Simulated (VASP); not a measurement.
# KSrH3 (P4/mmm) in VASP: single point with PBE

Aim: the single point of KSrH3 with PBE.

Program: VASP 6.6.1. These are calculated values, not measurements. Logs are shortened: lines on timing, memory, paths and dates and some standing lists are left out, and cuts for length are marked.

## Step 1: The cell of the first run

The structure is tetragonal, space group P4/mmm (No. 123). Conventional cell: a = 4.782 Å, b = 4.782 Å, c = 4.758 Å, α = 90.00°, β = 90.00°, γ = 90.00°. K (site symmetry 4/mmm) is surrounded by 12 H at 3.37 to 3.38 Å. Around Sr (site symmetry 4/mmm) lie 6 H at 2.38 to 2.39 Å. Around H (site symmetry 4/mmm) lie 2 Sr at 2.38 Å. Around H (site symmetry mmm) lie 2 Sr at 2.39 Å.

The cell was built by a generator and needn't be a form met in nature.

## Step 2: Single point, PBE (strain zz of -0.005)

File INCAR:

```
SYSTEM = KSrH3
PREC     = Accurate       ! precision mode
ENCUT    = 520            ! plane-wave cutoff, eV
EDIFF    = 1E-7           ! SCF threshold, eV
ISMEAR   = 0              ! smearing method
SIGMA    = 0.01           ! smearing width, eV
LREAL    = .FALSE.        ! projectors in reciprocal space
LASPH    = .TRUE.         ! aspherical terms in the spheres
NELM     = 100            ! most SCF steps
ALGO     = Normal         ! electronic algorithm
ISIF     = 2              ! what is computed and relaxed
LWAVE    = .FALSE.        ! write WAVECAR
LCHARG   = .FALSE.        ! write CHGCAR
GGA      = PE             ! functional
NBANDS   = 19             ! bands
```

File KPOINTS:

```
Automatic mesh
0
G
  4 4 4
  0 0 0
```

File POSCAR:

```
KSrH3
1.0
    4.7818257625      0.0000000000      0.0000000000
    0.0000000000      4.7818257625      0.0000000000
    0.0000000000      0.0000000000      4.7579166337
K Sr H
1 1 3
Direct
    0.0000000000      0.0000000000      0.0000000000
    0.5000000000      0.5000000000      0.5000000000
    0.5000000000      0.5000000000      0.0000000000
    0.5000000000      0.0000000000      0.5000000000
    0.0000000000      0.5000000000      0.5000000000
```

Potentials or basis: VASP PAW PBE potentials, release 64 (K_sv, Sr_sv, H).

The run is started by

```console
$ cat potpaw_PBE.64/K_sv/POTCAR potpaw_PBE.64/Sr_sv/POTCAR potpaw_PBE.64/H/POTCAR > POTCAR
$ mpirun -np 1 vasp_std > vasp.out
```

OUTCAR:

```text
SYSTEM = KSrH3
   PREC = Accurate
   ENCUT = 520
   EDIFF = 1E-7
   ISMEAR = 0
   LREAL = .FALSE.
   LASPH = .TRUE.
   NELM = 100
   ISIF = 2
   GGA = PE

 ion  position               nearest neighbor table
   1  0.000  0.000  0.000-   2 4.13   2 4.13   2 4.13   2 4.13   2 4.13   2 4.13   2 4.13   2 4.13

   2  0.500  0.500  0.500-   3 2.38   3 2.38   5 2.39   4 2.39   4 2.39   5 2.39   1 4.13   1 4.13
                             1 4.13   1 4.13   1 4.13   1 4.13   1 4.13   1 4.13
   3  0.500  0.500  0.000-   2 2.38   2 2.38
   4  0.500  0.000  0.500-   2 2.39   2 2.39
   5  0.000  0.500  0.500-   2 2.39   2 2.39

  LATTYP: Found a simple tetragonal cell.
 ALAT       =     4.7818257625
 C/A-ratio  =     0.9950000000

  Lattice vectors:

 A1 = (   4.7818257625,   0.0000000000,   0.0000000000)
 A2 = (   0.0000000000,   4.7818257625,   0.0000000000)
 A3 = (   0.0000000000,   0.0000000000,   4.7579166337)

Analysis of symmetry for initial positions (statically):
=====================================================================
 Subroutine PRICEL returns:
 Original cell was already a primitive cell.

 Routine SETGRP: Setting up the symmetry group for a
 simple tetragonal supercell.

 Subroutine GETGRP returns: Found 16 space group operations
 (whereof 16 operations were pure point group operations)
 out of a pool of 16 trial point group operations.

The static configuration has the point symmetry D_4h.

Analysis of symmetry for dynamics (positions and initial velocities):
=====================================================================
 Subroutine PRICEL returns:
 Original cell was already a primitive cell.

 Routine SETGRP: Setting up the symmetry group for a
 simple tetragonal supercell.

 Subroutine GETGRP returns: Found 16 space group operations
 (whereof 16 operations were pure point group operations)
 out of a pool of 16 trial point group operations.

The dynamic configuration has the point symmetry D_4h.

 Subroutine INISYM returns: Found 16 space group operations
 (whereof 16 operations are pure point group operations),
 and found     1 'primitive' translations

----------------------------------------------------------------------------------------

                                     Primitive cell

  volume of cell :     108.7938

  direct lattice vectors                    reciprocal lattice vectors
     4.781825762  0.000000000  0.000000000     0.209125144  0.000000000  0.000000000
     0.000000000  4.781825762  0.000000000     0.000000000  0.209125144  0.000000000
     0.000000000  0.000000000  4.757916634     0.000000000  0.000000000  0.210176024

  length of vectors
     4.781825762  4.781825762  4.757916634     0.209125144  0.209125144  0.210176024

  position of ions in fractional coordinates (direct lattice)
     0.000000000  0.000000000  0.000000000
     0.500000000  0.500000000  0.500000000
     0.500000000  0.500000000  0.000000000
     0.500000000  0.000000000  0.500000000
     0.000000000  0.500000000  0.500000000

  ion indices of the primitive-cell ions
   primitive index   ion index
                 1           1
                 2           2
                 3           3
                 4           4
                 5           5

----------------------------------------------------------------------------------------

 KPOINTS: Automatic mesh

Automatic generation of k-mesh.
 Grid dimensions read from file:
 generate k-points for:    4    4    4

 Generating k-lattice:

  Cartesian coordinates                     Fractional coordinates (reciprocal lattice)
     0.052281286  0.000000000  0.000000000     0.250000000  0.000000000  0.000000000
     0.000000000  0.052281286  0.000000000     0.000000000  0.250000000  0.000000000
     0.000000000  0.000000000  0.052544006     0.000000000  0.000000000  0.250000000

  Length of vectors
     0.052281286  0.052281286  0.052544006

  Shift w.r.t. Gamma in fractional coordinates (k-lattice)
     0.000000000  0.000000000  0.000000000

 Subroutine IBZKPT returns following result:
 ===========================================

 Found     18 irreducible k-points:

 Following reciprocal coordinates:
            Coordinates               Weight
  0.000000  0.000000  0.000000      1.000000
  0.250000  0.000000  0.000000      4.000000
  0.500000  0.000000  0.000000      2.000000
  0.250000  0.250000  0.000000      4.000000
  0.500000  0.250000  0.000000      4.000000
  0.500000  0.500000  0.000000      1.000000
[... 10 lines left out ...]
  0.500000  0.250000  0.500000      4.000000
  0.500000  0.500000  0.500000      1.000000
   k-points           NKPTS =     18   k-points in BZ     NKDIM =     18   number of bands    NBANDS=     19
   number of dos      NEDOS =    301   number of ions     NIONS =      5
   total plane-waves  NPLWV =  46656
   dimension x,y,z NGX =    36 NGY =   36 NGZ =   36
   dimension x,y,z NGXF=    72 NGYF=   72 NGZF=   72
   ions per type =               1   1   3
   NGX,Y,Z   is equivalent  to a cutoff of  12.52, 12.52, 12.58 a.u.
   NGXF,Y,Z  is equivalent  to a cutoff of  25.03, 25.03, 25.16 a.u.
 SYSTEM =  KSrH3
   PREC   = accura    normal or accurate (medium, high low for compatibility)
   ISTART =      0    job   : 0-new  1-cont  2-samecut
   ICHARG =      2    charge: 1-file 2-atom 10-const
   ISPIN  =      1    spin polarized calculation?
   LNONCOLLINEAR =      F non collinear calculations
   LSORBIT =      F    spin-orbit coupling
   LASPH  =      T    aspherical Exc in radial PAW
   ENCUT  =  520.0 eV  38.22 Ry    6.18 a.u.   8.89  8.89  8.85*2*pi/ulx,y,z
   NELM   =    100;   NELMIN=  2; NELMDL= -5     # of ELM steps
   EDIFF  = 0.1E-06   stopping-criterion for ELM
   LREAL  =      F    real-space projection
   EDIFFG = 0.1E-05   stopping-criterion for IOM
   NSW    =      0    number of steps for IOM
   IBRION =     -1    ionic relax: 0-MD 1-quasi-New 2-CG
   NFREE  =      0    steps in history (QN), initial steepest desc. (CG)
   ISIF   =      2    stress and relaxation
   ISYM   =      2    0-nonsym 1-usesym 2-fastsym
   POTIM  = 0.5000    time-step for ionic-motion
   TEBEG  =    0.0;   TEEND  =   0.0 temperature during run
   PSTRESS=    0.0 pullay stress
   NELECT =      22.0000    total number of electrons
   NUPDOWN=      -1.0000    fix difference up-down
   EMIN   =  10.00;   EMAX   =-10.00  energy-range for DOS
   EFERMI =   0.00;   METHOD = LEGACY
   ISMEAR =     0;   SIGMA  =   0.01  broadening in eV -4-tet -1-fermi 0-gaus
   EFERMI_NEDOS =   21; number of points for ismear=-14 and -15
   IALGO  =     38    algorithm
   IMIX   =      4    mixing-type and parameters
     AMIX     =   0.40;   BMIX     =  1.00
     AMIX_MAG =   1.60;   BMIX_MAG =  1.00
  volume/ion in A,a.u.               =      21.76       146.84
  Fermi-wavevector in a.u.,A,eV,Ry     =   0.960906  1.815849 12.562811  0.923341
  Thomas-Fermi vector in A             =   2.090231
   LORBIT       =      0    0 simple, 1 ext, 2 COOP (PROOUT), +10 PAW based schemes
   GGA     = PE    functional components
   LHFCALC =     F    Hartree Fock is set to
   AEXX    =    0.0000 exact exchange contribution
   IVDW    =     0    specifies the selected vdW correction
   LEPSILON=     F    determine dielectric tensor
   LRPA    =     F    only Hartree local field effects (RPA)
 non-spin polarized calculation
 Gauss-broadening in eV      SIGMA  =   0.01
  energy-cutoff  :      520.00
  volume of cell :      108.79
 maximum number of plane-waves:      2952
 NGX is ok and might be reduce to    36
   NGX = 17   NGY = 17   NGZ = 17

 number of electron      21.9999995 magnetization

 Free energy of the ion-electron system (eV)
  ---------------------------------------------------
  ext. energy  EPLUGINS =         0.00000000
  ---------------------------------------------------
  free energy    TOTEN  =       -14.37112494 eV

  energy without entropy =      -14.37112494  energy(sigma->0) =      -14.37112494

 E-fermi :  -1.4349     XC(G=0):  -7.1835

 val. band max:       -1.5040868729   @ k =   0.5000   0.5000   0.5000
 cond. band min:       1.2030993148   @ k =   0.5000   0.5000   0.0000
 fundamental gap:      2.7071861878
 Fermi energy:        -1.4348950100

 k-point     1 :       0.0000    0.0000    0.0000
  band No.  band energies     occupation
      1     -34.4683      2.00000
      2     -31.1166      2.00000
      3     -16.5106      2.00000
      4     -16.5106      2.00000
      5     -16.5064      2.00000
      6     -14.5752      2.00000
[... 11 lines left out ...]
     18       5.4672      0.00000
     19       5.5174      0.00000

 k-point     2 :       0.2500    0.0000    0.0000
  band No.  band energies     occupation
      1     -34.4674      2.00000
      2     -31.1162      2.00000
      3     -16.5470      2.00000
      4     -16.5080      2.00000
      5     -16.5039      2.00000
      6     -14.5930      2.00000
[... 11 lines left out ...]
     18       5.1688      0.00000
     19       5.9903      0.00000

 k-point     3 :       0.5000    0.0000    0.0000
  band No.  band energies     occupation
      1     -34.4665      2.00000
      2     -31.1157      2.00000
      3     -16.5828      2.00000
      4     -16.5055      2.00000
      5     -16.5014      2.00000
      6     -14.6105      2.00000
[... 11 lines left out ...]
     18       5.0231      0.00000
     19       5.4703      0.00000

 k-point     4 :       0.2500    0.2500    0.0000
  band No.  band energies     occupation
      1     -34.4665      2.00000
      2     -31.1157      2.00000
      3     -16.5469      2.00000
      4     -16.5447      2.00000
      5     -16.5019      2.00000
      6     -14.5929      2.00000
[... 275 lines left out ...]
     18       6.2918      0.00000
     19       6.5921      0.00000

 k-point    17 :       0.5000    0.2500    0.5000
  band No.  band energies     occupation
      1     -34.4639      2.00000
      2     -31.1142      2.00000
      3     -16.5790      2.00000
      4     -16.5788      2.00000
      5     -16.5387      2.00000
      6     -14.6010      2.00000
[... 11 lines left out ...]
     18       6.3615      0.00000
     19       6.6086      0.00000

 k-point    18 :       0.5000    0.5000    0.5000
  band No.  band energies     occupation
      1     -34.4631      2.00000
      2     -31.1137      2.00000
      3     -16.5751      2.00000
      4     -16.5749      2.00000
      5     -16.5749      2.00000
      6     -14.6024      2.00000
[... 11 lines left out ...]
     18       5.5945      0.00000
     19       6.8090      0.00000

------------------------ aborting loop because EDIFF is reached ----------------------------------------

  FORCE on cell =-STRESS in cart. coord.  units (eV):
  Direction    XX          YY          ZZ          XY          YZ          ZX
  --------------------------------------------------------------------------------------
  -------------------------------------------------------------------------------------
  Total        0.0266369      0.0266369      0.1609082      0.0000000      0.0000000      0.0000000
  in kB        0.3922742      0.3922742      2.3696507      0.0000000      0.0000000      0.0000000
  external PRESSURE =       1.0513997 kB  Pullay stress =       0.0000000 kB

 VOLUME and BASIS-vectors are now :
 -----------------------------------------------------------------------------
  energy-cutoff  :      520.00
  volume of cell :      108.79
      direct lattice vectors                 reciprocal lattice vectors
     4.781825762  0.000000000  0.000000000     0.209125144  0.000000000  0.000000000
     0.000000000  4.781825762  0.000000000     0.000000000  0.209125144  0.000000000
     0.000000000  0.000000000  4.757916634     0.000000000  0.000000000  0.210176024

 POSITION                                       TOTAL-FORCE (eV/Angst)
 -----------------------------------------------------------------------------------
      0.00000      0.00000      0.00000         0.000000      0.000000      0.000000
      2.39091      2.39091      2.37896         0.000000      0.000000      0.000000
      2.39091      2.39091      0.00000         0.000000      0.000000      0.000000
      2.39091      0.00000      2.37896         0.000000      0.000000      0.000000
      0.00000      2.39091      2.37896         0.000000      0.000000      0.000000
 -----------------------------------------------------------------------------------
    total drift:                                0.000000      0.000000      0.000000

  FREE ENERGIE OF THE ION-ELECTRON SYSTEM (eV)
  ---------------------------------------------------
  free  energy   TOTEN  =       -14.3711249358 eV

  energy  without entropy=      -14.3711249358  energy(sigma->0) =      -14.37112494
```

It took 21 s on 1 thread of Intel Xeon Platinum 8559C (Emerald Rapids), shared host; peak memory 0.22 GiB.

Results:

| Quantity | Value |
| --- | --- |
| Free energy | -14.3711 eV |
| Pressure | 0.1 GPa |
| Band gap on the k mesh | 2.71 eV, indirect (least direct gap 2.79 eV) |

Stress tensor (GPa, compression positive):
```
0.04 0.00 0.00
0.00 0.04 0.00
0.00 0.00 0.24
```

Levels at points of the mesh, in eV from the valence-band top:
```
           k point  band 8  band 9  band 10  band 11  band 12  band 13  band 14  band 15
(0.00, 0.00, 0.00)  -13.07   -2.58    -0.68    -0.68     6.38     6.41     6.41     6.84
(0.50, 0.00, 0.00)  -13.07   -1.72    -0.53    -0.52     5.21     5.48     5.51     5.65
(0.50, 0.50, 0.00)  -13.07   -1.18    -0.09    -0.09     2.71     5.08     5.08     5.93
(0.00, 0.00, 0.50)  -13.07   -1.71    -0.51    -0.51     5.20     5.47     5.47     5.65
(0.50, 0.00, 0.50)  -13.07   -1.16    -0.09    -0.07     2.71     5.05     5.05     5.97
(0.50, 0.50, 0.50)  -13.10   -0.01    -0.01     0.00     3.65     3.65     3.66     6.01
```

A k mesh can miss the band edges.
